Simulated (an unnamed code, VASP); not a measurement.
# H52C107S10N10O21F10 in two plane-wave programs

Aim: how closely do two programs agree when they are given the same cell, functional and k mesh? The cell is taken from a series of runs on this material, whose earlier steps may have relaxed, scaled, displaced or heated it; both programs get it as it stands.

Calculated with the unnamed code; plane waves, with VASP 6.6.1 beside it; PBEsol.

### 1. Set-up

The cell holds 210 atoms: 107 C, 10 N, 52 H, 10 S, 21 O and 10 F. Cell: a = 14.760 Å, b = 12.783 Å, c = 12.446 Å, α = 90.0°, β = 90.0°, γ = 90.0°. It derives from C (1 layer(s) of graphene, 6 x 3 rectangular cells, a = 2.46 A). The structure's axis is c.

### 2. The unnamed code: single point, PBEsol

The unnamed code runs on its default PAW (the set named soft_2) files.

A single point takes one fixed geometry, so differences don't come from the geometry; what else differs is listed under the comparison.

input.yaml

```yaml
crystal:
  lattice:
    - [14.76, 0.0, 0.0]
    - [0.0, 12.78253, 0.0]
    - [0.0, 0.0, 12.44569]
  atoms:
    - { symbol: C, position: [0.0, 0.0, 0.0] }
    - { symbol: C, position: [0.08333, 0.05555, 0.0] }
    - { symbol: C, position: [0.08333, 0.16666, 0.0] }
    - { symbol: C, position: [0.0, 0.22222, 0.0] }
    - { symbol: C, position: [0.0, 0.33333, 0.0] }
    - { symbol: C, position: [0.08333, 0.38889, 0.0] }
    - { symbol: C, position: [0.08333, 0.5, 0.0] }
    - { symbol: C, position: [0.0, 0.55556, 0.0] }
    - { symbol: C, position: [0.0, 0.66667, 0.0] }
    - { symbol: C, position: [0.08333, 0.72222, 0.0] }
    - { symbol: C, position: [0.08333, 0.83333, 0.0] }
    - { symbol: C, position: [0.0, 0.88889, 0.0] }
    - { symbol: C, position: [0.16667, 0.0, 0.0] }
    - { symbol: C, position: [0.25, 0.05555, 0.0] }
    - { symbol: C, position: [0.25, 0.16666, 0.0] }
    - { symbol: C, position: [0.16667, 0.22222, 0.0] }
    - { symbol: C, position: [0.16667, 0.33333, 0.0] }
    - { symbol: C, position: [0.25, 0.38889, 0.0] }
    - { symbol: C, position: [0.25, 0.5, 0.0] }
    - { symbol: C, position: [0.16667, 0.55556, 0.0] }
    - { symbol: C, position: [0.16667, 0.66667, 0.0] }
    - { symbol: C, position: [0.25, 0.72222, 0.0] }
    - { symbol: C, position: [0.25, 0.83333, 0.0] }
    - { symbol: C, position: [0.16667, 0.88889, 0.0] }
    - { symbol: C, position: [0.33333, 0.0, 0.0] }
    - { symbol: C, position: [0.41667, 0.05555, 0.0] }
    - { symbol: C, position: [0.41667, 0.16666, 0.0] }
    - { symbol: C, position: [0.33333, 0.22222, 0.0] }
    - { symbol: C, position: [0.33333, 0.33333, 0.0] }
    - { symbol: C, position: [0.41667, 0.38889, 0.0] }
    - { symbol: C, position: [0.41667, 0.5, 0.0] }
    - { symbol: C, position: [0.33333, 0.55556, 0.0] }
    - { symbol: C, position: [0.33333, 0.66667, 0.0] }
    - { symbol: C, position: [0.41667, 0.72222, 0.0] }
    - { symbol: C, position: [0.41667, 0.83333, 0.0] }
    - { symbol: C, position: [0.33333, 0.88889, 0.0] }
    - { symbol: C, position: [0.5, 0.0, 0.0] }
    - { symbol: C, position: [0.58333, 0.05555, 0.0] }
    - { symbol: C, position: [0.58333, 0.16666, 0.0] }
    - { symbol: C, position: [0.5, 0.22222, 0.0] }
    - { symbol: C, position: [0.5, 0.33333, 0.0] }
    - { symbol: C, position: [0.58333, 0.38889, 0.0] }
    - { symbol: C, position: [0.58333, 0.5, 0.0] }
    - { symbol: C, position: [0.5, 0.55556, 0.0] }
    - { symbol: C, position: [0.5, 0.66667, 0.0] }
    - { symbol: C, position: [0.58333, 0.72222, 0.0] }
    - { symbol: C, position: [0.58333, 0.83333, 0.0] }
    - { symbol: C, position: [0.5, 0.88889, 0.0] }
    - { symbol: C, position: [0.66667, 0.0, 0.0] }
    - { symbol: C, position: [0.75, 0.05555, 0.0] }
    - { symbol: C, position: [0.75, 0.16666, 0.0] }
    - { symbol: C, position: [0.66667, 0.22222, 0.0] }
    - { symbol: C, position: [0.66667, 0.33333, 0.0] }
    - { symbol: C, position: [0.75, 0.38889, 0.0] }
    - { symbol: C, position: [0.75, 0.5, 0.0] }
    - { symbol: C, position: [0.66667, 0.55556, 0.0] }
    - { symbol: C, position: [0.66667, 0.66667, 0.0] }
    - { symbol: C, position: [0.75, 0.72222, 0.0] }
    - { symbol: C, position: [0.75, 0.83333, 0.0] }
    - { symbol: C, position: [0.66667, 0.88889, 0.0] }
    - { symbol: C, position: [0.83333, 0.0, 0.0] }
    - { symbol: C, position: [0.91667, 0.05555, 0.0] }
    - { symbol: C, position: [0.91667, 0.16666, 0.0] }
    - { symbol: C, position: [0.83333, 0.22222, 0.0] }
    - { symbol: C, position: [0.83333, 0.33333, 0.0] }
    - { symbol: C, position: [0.91667, 0.38889, 0.0] }
    - { symbol: C, position: [0.91667, 0.5, 0.0] }
    - { symbol: C, position: [0.83333, 0.55556, 0.0] }
    - { symbol: C, position: [0.83333, 0.66667, 0.0] }
    - { symbol: C, position: [0.91667, 0.72222, 0.0] }
    - { symbol: C, position: [0.91667, 0.83333, 0.0] }
    - { symbol: C, position: [0.83333, 0.88889, 0.0] }
    - { symbol: C, position: [0.96784, 0.22221, 0.71738] }
    - { symbol: C, position: [0.9982, 0.26355, 0.61055] }
    - { symbol: "N", position: [0.05397, 0.36153, 0.63561] }
    - { symbol: C, position: [0.14298, 0.35382, 0.66306] }
    - { symbol: C, position: [0.18528, 0.44428, 0.70678] }
    - { symbol: C, position: [0.14179, 0.53734, 0.71372] }
    - { symbol: C, position: [0.05484, 0.53928, 0.67447] }
    - { symbol: C, position: [0.01072, 0.4531, 0.63549] }
    - { symbol: H, position: [0.01778, 0.17163, 0.75158] }
    - { symbol: H, position: [0.94981, 0.28761, 0.76647] }
    - { symbol: H, position: [0.90584, 0.17577, 0.70794] }
    - { symbol: H, position: [0.93625, 0.28188, 0.56748] }
    - { symbol: H, position: [0.02904, 0.21102, 0.55884] }
    - { symbol: H, position: [0.16555, 0.2782, 0.65798] }
    - { symbol: H, position: [0.25073, 0.4288, 0.7372] }
    - { symbol: H, position: [0.16658, 0.60585, 0.75347] }
    - { symbol: H, position: [0.01433, 0.60794, 0.67141] }
    - { symbol: H, position: [0.95016, 0.46679, 0.58698] }
    - { symbol: C, position: [0.63419, 0.25215, 0.26758] }
    - { symbol: C, position: [0.56484, 0.24267, 0.36112] }
    - { symbol: "N", position: [0.48015, 0.20667, 0.31716] }
    - { symbol: C, position: [0.40966, 0.27491, 0.29586] }
    - { symbol: C, position: [0.32944, 0.2436, 0.26482] }
    - { symbol: C, position: [0.31688, 0.13261, 0.25344] }
    - { symbol: C, position: [0.38715, 0.06171, 0.27426] }
    - { symbol: C, position: [0.47183, 0.10147, 0.30958] }
    - { symbol: H, position: [0.62975, 0.17949, 0.22555] }
    - { symbol: H, position: [0.61858, 0.31937, 0.22767] }
    - { symbol: H, position: [0.70213, 0.26122, 0.2891] }
    - { symbol: H, position: [0.54861, 0.31783, 0.39763] }
    - { symbol: H, position: [0.58664, 0.18261, 0.42388] }
    - { symbol: H, position: [0.42255, 0.35517, 0.31999] }
    - { symbol: H, position: [0.27531, 0.29307, 0.23928] }
    - { symbol: H, position: [0.25365, 0.1005, 0.2299] }
    - { symbol: H, position: [0.383, 0.9788, 0.26199] }
    - { symbol: H, position: [0.52473, 0.04865, 0.32923] }
    - { symbol: C, position: [0.84798, 0.64178, 0.35416] }
    - { symbol: C, position: [0.76363, 0.57809, 0.37729] }
    - { symbol: "N", position: [0.75405, 0.55462, 0.49229] }
    - { symbol: C, position: [0.77356, 0.45869, 0.52134] }
    - { symbol: C, position: [0.76489, 0.42874, 0.631] }
    - { symbol: C, position: [0.73994, 0.50545, 0.69816] }
    - { symbol: C, position: [0.71433, 0.60481, 0.66617] }
    - { symbol: C, position: [0.72566, 0.62726, 0.5598] }
    - { symbol: H, position: [0.84135, 0.72014, 0.38542] }
    - { symbol: H, position: [0.90916, 0.60834, 0.39696] }
    - { symbol: H, position: [0.86008, 0.63784, 0.26634] }
    - { symbol: H, position: [0.76406, 0.50893, 0.3299] }
    - { symbol: H, position: [0.71014, 0.62188, 0.35398] }
    - { symbol: H, position: [0.79978, 0.40892, 0.45489] }
    - { symbol: H, position: [0.76817, 0.34731, 0.65304] }
    - { symbol: H, position: [0.72562, 0.48339, 0.77842] }
    - { symbol: H, position: [0.68766, 0.66004, 0.72177] }
    - { symbol: H, position: [0.70228, 0.70311, 0.52517] }
    - { symbol: C, position: [0.07744, 0.78647, 0.27166] }
    - { symbol: C, position: [0.17786, 0.80417, 0.29347] }
    - { symbol: "N", position: [0.2105, 0.70415, 0.33966] }
    - { symbol: C, position: [0.22387, 0.62386, 0.27511] }
    - { symbol: C, position: [0.26221, 0.52989, 0.29831] }
    - { symbol: C, position: [0.28948, 0.52287, 0.40839] }
    - { symbol: C, position: [0.27688, 0.6089, 0.47817] }
    - { symbol: C, position: [0.23292, 0.69939, 0.44172] }
    - { symbol: H, position: [0.03877, 0.8497, 0.24472] }
    - { symbol: H, position: [0.0643, 0.72448, 0.20886] }
    - { symbol: H, position: [0.04401, 0.76256, 0.34571] }
    - { symbol: H, position: [0.18963, 0.86115, 0.35333] }
    - { symbol: H, position: [0.21488, 0.82693, 0.22044] }
    - { symbol: H, position: [0.20478, 0.63365, 0.19536] }
    - { symbol: H, position: [0.27473, 0.48273, 0.23338] }
    - { symbol: H, position: [0.32693, 0.45185, 0.44303] }
    - { symbol: H, position: [0.29344, 0.60581, 0.56072] }
    - { symbol: H, position: [0.22366, 0.77057, 0.48996] }
    - { symbol: C, position: [0.60024, 0.01584, 0.70753] }
    - { symbol: C, position: [0.55486, 0.97636, 0.60922] }
    - { symbol: "N", position: [0.49017, 0.887, 0.63435] }
    - { symbol: C, position: [0.40409, 0.90157, 0.63227] }
    - { symbol: C, position: [0.34041, 0.82494, 0.65826] }
    - { symbol: C, position: [0.37324, 0.73814, 0.70837] }
    - { symbol: C, position: [0.46485, 0.71952, 0.71366] }
    - { symbol: C, position: [0.52395, 0.7924, 0.6715] }
    - { symbol: H, position: [0.65241, 0.07586, 0.69301] }
    - { symbol: H, position: [0.55215, 0.04503, 0.76872] }
    - { symbol: H, position: [0.63844, 0.96028, 0.74067] }
    - { symbol: H, position: [0.60208, 0.95088, 0.55054] }
    - { symbol: H, position: [0.52002, 0.03778, 0.57102] }
    - { symbol: H, position: [0.37032, 0.97445, 0.60473] }
    - { symbol: H, position: [0.26408, 0.83794, 0.66203] }
    - { symbol: H, position: [0.33017, 0.67759, 0.74055] }
    - { symbol: H, position: [0.49411, 0.65033, 0.7511] }
    - { symbol: H, position: [0.59866, 0.7982, 0.66958] }
    - { symbol: "N", position: [0.4813, 0.30709, 0.74349] }
    - { symbol: S, position: [0.40327, 0.22942, 0.70617] }
    - { symbol: O, position: [0.42159, 0.18244, 0.6025] }
    - { symbol: O, position: [0.31168, 0.26462, 0.72474] }
    - { symbol: F, position: [0.40925, 0.13363, 0.79212] }
    - { symbol: S, position: [0.48454, 0.40869, 0.67264] }
    - { symbol: O, position: [0.51526, 0.40139, 0.56291] }
    - { symbol: O, position: [0.41024, 0.47896, 0.70198] }
    - { symbol: F, position: [0.57022, 0.46759, 0.71803] }
    - { symbol: "N", position: [0.97557, 0.25634, 0.26068] }
    - { symbol: S, position: [0.99935, 0.36774, 0.30414] }
    - { symbol: O, position: [0.07912, 0.41966, 0.26723] }
    - { symbol: O, position: [0.97437, 0.38042, 0.41638] }
    - { symbol: F, position: [0.91774, 0.42842, 0.23798] }
    - { symbol: S, position: [0.05085, 0.17505, 0.2821] }
    - { symbol: O, position: [0.09702, 0.16957, 0.38434] }
    - { symbol: O, position: [0.04451, 0.07421, 0.22785] }
    - { symbol: F, position: [0.12966, 0.23034, 0.21628] }
    - { symbol: "N", position: [0.5631, 0.69266, 0.25873] }
    - { symbol: S, position: [0.47726, 0.75724, 0.30148] }
    - { symbol: O, position: [0.47913, 0.78522, 0.41511] }
    - { symbol: O, position: [0.38659, 0.7385, 0.25392] }
    - { symbol: F, position: [0.50054, 0.87239, 0.25223] }
    - { symbol: S, position: [0.53766, 0.57164, 0.27511] }
    - { symbol: O, position: [0.44722, 0.53654, 0.24906] }
    - { symbol: O, position: [0.60707, 0.49412, 0.25082] }
    - { symbol: F, position: [0.53744, 0.55937, 0.40136] }
    - { symbol: "N", position: [0.81635, 0.99514, 0.35945] }
    - { symbol: S, position: [0.73095, 0.93346, 0.31685] }
    - { symbol: O, position: [0.65919, 0.99352, 0.27071] }
    - { symbol: O, position: [0.6989, 0.84459, 0.38357] }
    - { symbol: F, position: [0.77012, 0.87182, 0.21354] }
    - { symbol: S, position: [0.78719, 0.08234, 0.43915] }
    - { symbol: O, position: [0.82354, 0.18784, 0.42218] }
    - { symbol: O, position: [0.69689, 0.07878, 0.48278] }
    - { symbol: F, position: [0.84344, 0.05077, 0.54742] }
    - { symbol: "N", position: [0.93432, 0.90868, 0.69831] }
    - { symbol: S, position: [0.0334, 0.88112, 0.69626] }
    - { symbol: O, position: [0.08481, 0.87668, 0.59765] }
    - { symbol: O, position: [0.05719, 0.79436, 0.76436] }
    - { symbol: F, position: [0.08036, 0.97316, 0.77275] }
    - { symbol: S, position: [0.87208, 0.81395, 0.67157] }
    - { symbol: O, position: [0.77808, 0.82893, 0.66944] }
    - { symbol: O, position: [0.90158, 0.74232, 0.59022] }
    - { symbol: F, position: [0.8803, 0.73133, 0.77114] }
    - { symbol: O, position: [0.23015, 0.01372, 0.48976] }
    - { symbol: H, position: [0.17457, 0.99453, 0.53126] }
    - { symbol: H, position: [0.21955, 0.08102, 0.45076] }
kpoints:
  mp_grid: { grid: [1, 1, 1] }
hamiltonian:
  xc: pbesol
scf:
  occupations: { method: fermi_dirac, width: 0.05 }
output:
  forces: true
```

Launch:

```sh
> dft run input.yaml --threads 4 --pin off --max-ram 8192MiB --backend cpu --events-out ev --progress --plain --runs-dir out
```

Numbers of over 12 decimals in the logs are rounded to 6 here.

What it wrote:

```text
Engine: dft, aarch64-unknown-linux-gnu
Pseudopotentials: kind: paw
Pseudopotential: C, paw, valence charge 4, recommended cutoff 420 eV (normal), C.paw
Pseudopotential: N, paw, valence charge 5, recommended cutoff 420 eV (normal), N.paw
Pseudopotential: H, paw, valence charge 1, recommended cutoff 420 eV (normal), H.paw
Pseudopotential: S, paw, valence charge 6, recommended cutoff 420 eV (normal), S.paw
Pseudopotential: O, paw, valence charge 6, recommended cutoff 420 eV (normal), O.paw
Pseudopotential: F, paw, valence charge 7, recommended cutoff 420 eV (normal), F.paw
Functional definition: PBEsol
  exchange = pbesol_x
  correlation = pbesol_c
Crystal: 210 atoms, lattice volume = 2348.130 Å³
Basis set: ecut = 420 eV, 45935 PW (Γ), exchange–correlation on 200×180×180 points (8 copies of the dense FFT grid, shifted against one another)
Bands: 603, of which v1, the nominal top of the filled ones, is band 393 counted from 1 (392 counted from 0)
Symmetry: 1 space group operations
Space group: P1 (ITA 1), of the structure as read, at distance tolerance 1.3e-4 Å
k-points: 1
Non-local potential: C, projectors of the file, l = 0: 2, l = 1: 2, l = 2: 1
Non-local potential: N, projectors of the file, l = 0: 2, l = 1: 2, l = 2: 1
Non-local potential: H, projectors of the file, l = 0: 2, l = 1: 1
Non-local potential: S, projectors of the file, l = 0: 2, l = 1: 2, l = 2: 2
Non-local potential: O, projectors of the file, l = 0: 2, l = 1: 2, l = 2: 1
Non-local potential: F, projectors of the file, l = 0: 2, l = 1: 2, l = 2: 1
PAW form: soft (Blöchl's): semilocal exchange-correlation on the pseudo side does not see the compensation charge
PAW frozen core: C, regenerated for the run's functional, and the local potential with it (the file was generated under x = pbe(κ = 0.804, μ = 0.219515), c = pbe(β = 0.066725))
PAW frozen core: N, regenerated for the run's functional, and the local potential with it (the file was generated under x = pbe(κ = 0.804, μ = 0.219515), c = pbe(β = 0.066725))
PAW frozen core: S, regenerated for the run's functional, and the local potential with it (the file was generated under x = pbe(κ = 0.804, μ = 0.219515), c = pbe(β = 0.066725))
PAW frozen core: O, regenerated for the run's functional, and the local potential with it (the file was generated under x = pbe(κ = 0.804, μ = 0.219515), c = pbe(β = 0.066725))
PAW frozen core: F, regenerated for the run's functional, and the local potential with it (the file was generated under x = pbe(κ = 0.804, μ = 0.219515), c = pbe(β = 0.066725))
PAW one-centre angular grid: C, 110 points (default); XC on 64 Gauss nodes
PAW one-centre angular grid: N, 110 points (default); XC on 64 Gauss nodes
PAW one-centre angular grid: H, 110 points (default); XC on 64 Gauss nodes
PAW one-centre angular grid: S, 110 points (default); XC on 64 Gauss nodes
PAW one-centre angular grid: O, 110 points (default); XC on 64 Gauss nodes
PAW one-centre angular grid: F, 110 points (default); XC on 64 Gauss nodes
Initial density: superposition of atomic densities (neutral atoms: chi_scale 0, normalization atom), corrected by the library's trained network
Initial wavefunctions: pseudopotential atomic-orbital guess
Functional: x = pbesol(κ = 0.804, μ = 0.123457), c = pbesol(β = 0.046)
SCF iter   1: F=—  HF=-59601.077597 eV  |F-HF|=—  |Δ(HF+E_count)|=         —  Δρ=8.19e-3  dr2=2.28e0  ethr=1.77e-3  ⟨swp⟩=6.0  Hψ=2606  notcnv=0  defer=174
preconditioner: auto → LDOS  [metal: Δε(μ)=0.007 eV  Ē_g=15.501 eV  σ=0.050 eV  W_gap=0.04  n_scr=474 (ndim 8)  ℏωp=21.2 eV  f_vac=0.223  D(μ)=39.72/eV (n_scr^D=212)  β→1.0]
SCF iter   2: F=—  HF=-59601.536098 eV  |F-HF|=—  |Δ(HF+E_count)|=   4.59e-1  Δρ=1.29e-2  dr2=4.85e0  ethr=2.90e-4  ⟨swp⟩=3.0  Hψ=1099  notcnv=0  defer=203
SCF iter   3: F=—  HF=-59600.335268 eV  |F-HF|=—  |Δ(HF+E_count)|=    1.20e0  Δρ=2.91e-3  dr2=2.60e-1  ethr=2.90e-4  ⟨swp⟩=3.0  Hψ=1097  notcnv=0  defer=191
SCF iter   4: F=—  HF=-59600.294154 eV  |F-HF|=—  |Δ(HF+E_count)|=   4.11e-2  Δρ=2.03e-3  dr2=1.56e-1  ethr=3.31e-5  ⟨swp⟩=3.0  Hψ=821  notcnv=0  defer=191
SCF iter   5: F=—  HF=-59600.263716 eV  |F-HF|=—  |Δ(HF+E_count)|=   3.04e-2  Δρ=7.49e-4  dr2=3.46e-2  ethr=1.98e-5  ⟨swp⟩=2.0  Hψ=791  notcnv=0  defer=191
SCF iter   6: F=—  HF=-59600.260395 eV  |F-HF|=—  |Δ(HF+E_count)|=   3.32e-3  Δρ=4.27e-4  dr2=1.81e-2  ethr=4.40e-6  ⟨swp⟩=2.0  Hψ=768  notcnv=0  defer=191
SCF iter   7: F=—  HF=-59600.259797 eV  |F-HF|=—  |Δ(HF+E_count)|=   5.98e-4  Δρ=3.53e-4  dr2=1.26e-2  ethr=2.30e-6  ⟨swp⟩=1.0  Hψ=694  notcnv=0  defer=191
SCF iter   8: F=—  HF=-59600.258893 eV  |F-HF|=—  |Δ(HF+E_count)|=   9.04e-4  Δρ=2.51e-4  dr2=7.46e-3  ethr=1.61e-6  ⟨swp⟩=2.0  Hψ=774  notcnv=0  defer=191
[...]
atom  46  C      0.01025532    -0.17458580    -0.05889981
  atom  47  C      0.02227827     0.21748622    -0.02594066
  atom  48  C     -0.00307727    -0.21715588    -0.04603248
  atom  49  C      0.00722362     0.19232058     0.00288017
  atom  50  C      0.00654072    -0.23602300     0.00592322
  atom  51  C     -0.02369010     0.20948868    -0.00162623
  atom  52  C      0.01879489    -0.22322081    -0.05905520
  atom  53  C     -0.04387580     0.21199402    -0.02823684
  atom  54  C      0.00677322    -0.22258722     0.00702367
  atom  55  C     -0.02214966     0.20989599     0.01854483
  atom  56  C     -0.01864686    -0.21430467    -0.03379512
  atom  57  C     -0.00077065     0.21791772    -0.02122071
  atom  58  C      0.02445322    -0.14832697    -0.00612335
  atom  59  C     -0.01448110     0.19273425    -0.17137675
  atom  60  C      0.02623039    -0.22298150    -0.05036991
  atom  61  C      0.00859258     0.19658670    -0.01665436
  atom  62  C      0.05390618    -0.23717860    -0.00525482
  atom  63  C      0.01420634     0.19547274     0.00735851
  atom  64  C      0.03497642    -0.22787626     0.00412240
  atom  65  C      0.01453836     0.20566357    -0.01412480
  atom  66  C      0.02428254    -0.21370852    -0.06706115
  atom  67  C      0.00674498     0.20219312    -0.04742495
  atom  68  C      0.04096340    -0.18494000     0.00074936
  atom  69  C      0.01656335     0.22420989     0.05776670
[...]
atom 203  F     -1.03649774     0.21373647    -1.54615804
  atom 204  S      0.08943592    -3.87493012    -0.23122000
  atom 205  O     -2.38162272     2.25372184     0.47790776
  atom 206  O      1.33502125     0.33534197    -1.30749900
  atom 207  F      0.19883806     0.85369423     0.66927803
  atom 208  O     -0.40740465     0.28995037     0.08245697
  atom 209  H      0.61558530     0.52416547    -0.78056643
  atom 210  H     -0.36812471    -1.07946667     0.74935056
  max |Σ_I F_I| component: 3.56e-5 eV/Å
```

It took 86 s on 4 threads of Arm Neoverse V1, shared host; peak memory 3.7 GiB.

Reading the cycles: dr2 is the Hartree energy of the density residual (eV), the measure of convergence; HF is the Harris–Foulkes estimate of the energy, which meets the free energy F at convergence.

[end of part 1 of 2]

[Lines on the potential files, build, host, timing and source positions are cut from VASP's logs without a mark.]

[Logs are printed without paths, hosts, clocks, repeated set-up lines and the standing remarks that a program may print on its own settings, such as how far it seeks lower states.]

[Hosts, paths, dates, database ids (printed as entryN), source tags and the programs' standing remarks are cut or masked in the printed files.]

[VASP runs that did not converge can be left out without a line of their own.]
